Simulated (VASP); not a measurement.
# AlPd5I2: single point with PBE

AlPd5I2, a slab with vacuum:

```
Pd I Al
1.0
     3.92861    0.00000    0.00000
     1.87686    9.75830    0.00000
     0.00000    0.00000   11.50773
Pd I Al
5 2 1
Cartesian
  3.9358 0.3078 1.2114
  1.9093 8.7852 3.4549
  3.8564 8.3680 1.4541
  3.9116 2.3210 2.7678
  1.9344 1.9508 0.7896
  1.9334 6.7232 1.8872
  3.9439 3.5768 0.4008
  2.0992 0.5332 3.1508
```

The cell was built by a generator and needn't be a form met in nature.

```json
{
  "Program": "VASP 6.6.1",
  "Task": "single point",
  "Functional": "PBE",
  "Potentials or basis": "VASP PAW PBE potentials, release 64 (Pd, I, Al)",
  "Cutoff": "520 eV",
  "k mesh": "4 × 2 × 2",
  "Occupations": "fermi-dirac, width 0.1 eV",
  "Spin": "no spin polarisation",
  "Dipole correction": "no",
  "Further INCAR settings": "ALGO = Fast; EDIFF = 1e-06; NBANDS = 44"
}
```

| Quantity | Value |
| --- | --- |
| Largest force | 1.427 eV/Å |
| Band gap on the k mesh | none (metal or under the smearing width) |

Forces in eV/Å, atoms in the order of the input:
```
Pd   0.001 -0.405 -0.956
Pd   0.390  0.695  1.183
Pd   0.231 -0.172 -0.071
Pd   0.117 -0.363  1.285
Pd   0.558 -0.001  0.031
I   -0.283 -1.342 -0.358
I   -0.322  0.786 -0.512
Al  -0.692  0.802 -0.602
```

Levels at points of the mesh, in eV from the Fermi level:
| k point | band 32 | band 33 | band 34 | band 35 | band 36 | band 37 |
| --- | --- | --- | --- | --- | --- | --- |
| (0.00, 0.00, 0.00) | -0.52 | -0.01 | 0.34 | 1.01 | 1.09 | 1.90 |
| (0.50, 0.00, 0.00) | -0.74 | -0.56 | -0.34 | 0.51 | 1.24 | 1.46 |
| (0.00, 0.50, 0.00) | -0.46 | -0.23 | 0.32 | 0.99 | 1.23 | 1.98 |
| (0.50, 0.50, 0.00) | -0.75 | -0.56 | -0.34 | 0.51 | 1.25 | 1.48 |
| (0.00, 0.00, 0.50) | -0.52 | -0.01 | 0.33 | 1.01 | 1.10 | 1.95 |
| (0.50, 0.00, 0.50) | -0.74 | -0.56 | -0.34 | 0.51 | 1.24 | 1.46 |
| (0.00, 0.50, 0.50) | -0.46 | -0.23 | 0.32 | 1.00 | 1.24 | 2.04 |
| (0.50, 0.50, 0.50) | -0.75 | -0.56 | -0.34 | 0.51 | 1.25 | 1.48 |

Run time: 4.9 min on 1 thread of Intel(R) Xeon(R) Platinum 8488C (Sapphire Rapids), with other jobs on the host, peak memory 0.62 GiB.

Caveat: the k mesh is coarse (spacing up to 0.41 Å⁻¹), so the values aren't converged; an odd number of electrons without spin polarisation forces a metal; a magnetic or distorted state may lie lower. The run has no spin-orbit coupling, so splittings on I are missing.
